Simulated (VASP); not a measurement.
Calculation: PBE GGA, VASP's PBE PAW potentials (set 64) (plane waves; VASP).

VASP input:

INCAR:
```
# general
SYSTEM      =  C62Si
PREC        =  Normal
ENCUT       =  400
LREAL       =  Auto
LASPH       =  T
ISYM        =  0
NELECT      =  251.0

# electronic loop
EDIFF       =  1E-6
NELM        =  100
NELMIN      =  4
ALGO        =  Fast

# smearing
ISMEAR      =  0
SIGMA       =  0.05

# functional
GGA         =  PE

# spin
ISPIN       =  2
MAGMOM      =  63*0.0476
NUPDOWN     =  3

# output
LWAVE       =  T
LCHARG      =  F
LORBIT      =  11

# other
LHYPERFINE  =  T
```

KPOINTS:
```
Automatic mesh
0
Gamma
1 1 1
0 0 0
```

POSCAR:
```
C62Si
1
    7.1465551589     0.0000000000     0.0000000000
    0.0000000000     7.1465551589     0.0000000000
    0.0000000000     0.0000000000     7.1465551589
C Si
62 1
Direct
  0.4982120068   0.0005790504   0.0012710914
  0.6211900798   0.1291740587   0.1298781511
  0.7465061310   0.2530455131   0.0046852627
  0.8703710316   0.3783853561   0.1298580607
  0.7464984667   0.0039689538   0.2537358109
  0.8703615711   0.1292087026   0.3790227110
  0.9979917776   0.0015665918   0.0022640426
  0.1220967116   0.1256389012   0.1263276758
  0.2460777423   0.2497172182   0.9999659040
  0.3701032671   0.3739309661   0.1223555573
  0.4985978918   0.5009641520   0.0006026730
  0.6256292679   0.6294885677   0.1223513650
  0.7498444095   0.7534977893   0.9999694814
  0.8739272793   0.8774782389   0.1263292702
  0.2460764000   0.9993039777   0.2504239584
  0.3701187252   0.1217179455   0.3745957065
  0.4842934980   0.2484599189   0.2490954315
  0.7511356602   0.5152942948   0.2490838680
  0.8778751028   0.6294765144   0.3745992566
  0.4986051883   0.9999286465   0.5016533939
  0.6256606357   0.1217132236   0.6301292604
  0.7511477337   0.2484367446   0.5159698664
  0.8778643651   0.3739215421   0.6301543278
  0.7498504165   0.9992850415   0.7541811319
  0.8739179472   0.1256334313   0.8781636134
  0.9989866843   0.5013486380   0.0012583470
  0.1231999056   0.6259109744   0.1228256501
  0.2495190022   0.7500510173   0.9988493918
  0.3736650297   0.8763832903   0.1228433682
  0.9955833153   0.2530768815   0.2537296574
  0.1239086260   0.3746566276   0.3753283285
  0.2455997615   0.5017230274   0.2468216915
  0.3723497559   0.6271891820   0.3609275990
  0.4978405910   0.7539640837   0.2468240643
  0.6249113421   0.8756549818   0.3753327719
  0.9989818263   0.0006007617   0.5020036254
  0.1231833100   0.1221607831   0.6265710933
  0.2456067924   0.2461625627   0.5023917620
  0.3723606909   0.3602465990   0.6279178979
  0.6393262547   0.6272097969   0.6279321222
  0.7534190827   0.7539546137   0.5023939770
  0.8774042245   0.8763883108   0.6265820394
  0.2495260193   0.9981798366   0.7506957817
  0.3736508359   0.1221611302   0.8770517516
  0.4978457516   0.2461247676   0.7546561297
  0.6249144269   0.3746466460   0.8763155983
  0.7534340319   0.5017189015   0.7546558737
  0.8774062376   0.6259272078   0.8770572092
  0.0002878654   0.7534996850   0.2504082249
  0.1245585671   0.8750344160   0.3749710785
  0.9996380220   0.5009674795   0.5016568804
  0.1279330524   0.6225796575   0.6232402507
  0.2531426511   0.7464304249   0.4979520808
  0.3770094933   0.8716528536   0.6232515830
  0.0002814632   0.2497099502   0.7541852825
  0.1245407503   0.3743120378   0.8756654679
  0.2531380461   0.4972541091   0.7471187747
  0.3769806151   0.6225922047   0.8723113047
  0.5023077605   0.7464375542   0.7471207058
  0.6252602077   0.8750397907   0.8756625910
  0.0014156193   0.7500430310   0.7507078258
  0.1254002308   0.8741774246   0.8748200190
  0.5616718506   0.4379364182   0.4385903276
```

POTCAR, in this order: C Si (PBE.64 set). Program: vasp_gam. Read from the step before: WAVECAR.

Output of the run:

### OSZICAR
```
       N       E                     dE             d eps       ncg     rms          rms(c)
DAV:   1    -0.568717893646E+03   -0.56872E+03   -0.48622E-06   576   0.549E-03    0.144E-03
RMM:   2    -0.568717893606E+03    0.39347E-07   -0.72598E-07   376   0.222E-03    0.821E-04
RMM:   3    -0.568717893609E+03   -0.24029E-08   -0.18289E-07   418   0.101E-03    0.415E-04
RMM:   4    -0.568717893607E+03    0.19627E-08   -0.18644E-08   197   0.469E-04
   1 F= -.56871789E+03 E0= -.56871789E+03  d E =-.228792E-14  mag=     3.0000
```

OUTCAR:
```
------------------------ aborting loop because EDIFF is reached ----------------------------------------
  FORCE on cell =-STRESS in cart. coord.  units (eV):
  Direction    XX          YY          ZZ          XY          YZ          ZX
  --------------------------------------------------------------------------------------
  Total      -10.4368015    -10.4406357    -10.4333337     14.6547770    -14.6408131     14.6450447
  in kB      -45.8128973    -45.8297273    -45.7976748     64.3279256    -64.2666303     64.2852049
  external PRESSURE =     -45.8134331 kB  Pullay stress =       0.0000000 kB
  volume of cell :      365.00
      direct lattice vectors                 reciprocal lattice vectors
     7.146555159  0.000000000  0.000000000     0.139927556  0.000000000  0.000000000
     0.000000000  7.146555159  0.000000000     0.000000000  0.139927556  0.000000000
     0.000000000  0.000000000  7.146555159     0.000000000  0.000000000  0.139927556
 POSITION                                       TOTAL-FORCE (eV/Angst)
 -----------------------------------------------------------------------------------
      3.56050      0.00414      0.00908        -0.003876      0.007825      0.002228
      4.43937      0.92315      0.92818         0.004408      0.002556     -0.003868
      5.33495      1.80840      0.03348        -0.001055      0.002128     -0.000688
      6.22015      2.70415      0.92804         0.002929     -0.005057     -0.000463
      5.33489      0.02836      1.81334        -0.000493      0.008105      0.003171
      6.22009      0.92340      2.70871         0.005253     -0.003773      0.000415
      7.13220      0.01120      0.01618        -0.000220      0.000724     -0.000498
      0.87257      0.89789      0.90281        -0.000969      0.000952     -0.004569
      1.75861      1.78462      7.14631        -0.000762      0.007353     -0.001450
      2.64496      2.67232      0.87442         0.004381     -0.005293      0.000259
      3.56326      3.58017      0.00431        -0.006916      0.008583      0.002232
      4.47109      4.49867      0.87439         0.007757     -0.009486      0.001216
      5.35880      5.38491      7.14634        -0.008034     -0.001248     -0.002114
      6.24557      6.27095      0.90282         0.001838     -0.002392     -0.003327
      1.75860      7.14158      1.78967         0.003372     -0.000448      0.002484
      2.64507      0.86986      2.67707         0.001954     -0.002174     -0.003687
      3.46103      1.77563      1.78017        -0.009624     -0.004267      0.003994
      5.36803      3.68258      1.78009        -0.000790      0.012036      0.005267
      6.27378      4.49859      2.67709         0.001322     -0.007141     -0.006038
      3.56331      7.14605      3.58509        -0.001758      0.012004      0.001100
      4.47132      0.86983      4.50325         0.002044     -0.007363      0.000344
      5.36812      1.77547      3.68741        -0.002887      0.001648      0.004748
      6.27371      2.67225      4.50343         0.006557     -0.004547     -0.005624
      5.35885      7.14145      5.38980        -0.009573      0.002939     -0.006650
      6.24550      0.89785      6.27584         0.005914     -0.002228      0.002286
      7.13931      3.58292      0.00899        -0.007685      0.007401      0.004262
      0.88045      4.47311      0.87778         0.002287     -0.001724     -0.000722
      1.78320      5.36028      7.13833         0.003486     -0.001284      0.001650
      2.67042      6.26312      0.87791        -0.002656     -0.004862     -0.003279
      7.11499      1.80863      1.81329        -0.006215     -0.002002      0.001712
      0.88552      2.67750      2.68230         0.002361      0.002945     -0.002042
      1.75519      3.58559      1.76392        -0.002535      0.000862     -0.002543
      2.66102      4.48224      2.57939         0.002201      0.003990      0.008366
      3.55785      5.38825      1.76394        -0.003723      0.002907     -0.000837
      4.46596      6.25792      2.68234         0.000438     -0.002458     -0.001786
      7.13928      0.00429      3.58760        -0.007755      0.003846      0.006939
      0.88034      0.87303      4.47782         0.005747     -0.001860     -0.000716
      1.75524      1.75921      3.59037        -0.001914     -0.002640      0.005078
      2.66110      2.57452      4.48745        -0.001673      0.004590     -0.003644
      4.56898      4.48239      4.48755        -0.007023      0.001405     -0.006702
      5.38435      5.38818      3.59039         0.000267      0.004856      0.006650
      6.27042      6.26316      4.47790         0.005722     -0.006171     -0.004018
      1.78325      7.13355      5.36489         0.002557      0.005424      0.003029
      2.67032      0.87303      6.26790         0.002748     -0.006879     -0.002959
      3.55788      1.75894      5.39319        -0.000286      0.004805     -0.002485
      4.46599      2.67743      6.26264         0.001644      0.000206      0.006229
      5.38446      3.58556      5.39319        -0.003080      0.001544      0.000816
      6.27043      4.47322      6.26794         0.007848     -0.006355     -0.003066
      0.00206      5.38493      1.78956        -0.000516     -0.002584      0.006752
      0.89016      6.25348      2.67975         0.001115     -0.001844     -0.001731
      7.14397      3.58019      3.58512        -0.007336      0.005315      0.000960
      0.91428      4.44930      4.45402         0.002944      0.000813      0.004772
      1.80910      5.33441      3.55864         0.001440     -0.000741     -0.003069
      2.69432      6.22932      4.45410        -0.006262     -0.006631      0.002544
      0.00201      1.78457      5.38983        -0.003636      0.008617     -0.006471
      0.89004      2.67504      6.25799         0.004375     -0.006698      0.007896
      1.80907      3.55365      5.33933         0.000643      0.004452     -0.003398
      2.69411      4.44939      6.23402         0.002669     -0.001684      0.000746
      3.58977      5.33446      5.33934        -0.000574     -0.000260     -0.002415
      4.46846      6.25352      6.25797         0.006044     -0.004618      0.009212
      0.01012      5.36022      5.36497        -0.011127      0.000621     -0.000517
      0.89618      6.24736      6.25195         0.010429     -0.008046     -0.005051
      4.01402      3.12974      3.13441         0.006261     -0.006693     -0.010931
 -----------------------------------------------------------------------------------
    total drift:                                0.005805     -0.011577      0.002129
  FREE ENERGIE OF THE ION-ELECTRON SYSTEM (eV)
  ---------------------------------------------------
  free  energy   TOTEN  =      -568.7178936069 eV

  energy  without entropy=     -568.7178936069  energy(sigma->0) =     -568.71789361

 total charge

# of ion       s       p       d       tot
------------------------------------------
    1        0.831   1.745   0.000   2.576
    2        0.824   1.728   0.000   2.551
    3        0.826   1.742   0.000   2.568
    4        0.824   1.728   0.000   2.551
    5        0.826   1.742   0.000   2.568
    6        0.824   1.728   0.000   2.551
    7        0.828   1.748   0.000   2.577
    8        0.826   1.743   0.000   2.570
    9        0.831   1.756   0.000   2.587
   10        0.830   1.754   0.000   2.585
   11        0.826   1.738   0.000   2.564
   12        0.830   1.754   0.000   2.585
   13        0.831   1.756   0.000   2.587
   14        0.826   1.743   0.000   2.570
   15        0.831   1.756   0.000   2.587
   16        0.830   1.754   0.000   2.585
   17        0.835   1.748   0.000   2.582
   18        0.835   1.748   0.000   2.582
   19        0.830   1.754   0.000   2.585
   20        0.826   1.738   0.000   2.564
   21        0.830   1.754   0.000   2.585
...
```
(Selected blocks of OUTCAR.)

At this cut-off the stress carries a Pulay error, which pulls relaxed volumes low. The cell is charged, with a uniform compensating background.  The supercell is sampled at Γ alone, which is coarse: total energies, pressure and levels can be off, energies of defects by several tenths of an eV.

The cell is a supercell with a defect, built from C (diamond): Si_C-vac_C, charge +1. The silicon sits midway between two empty carbon sites. NUPDOWN holds the total moment at 3 μB, a high-spin state (quartet) and not the ground state: the highest filled spin-up level (10.54 eV) lies above the lowest empty spin-down level (9.65 eV).
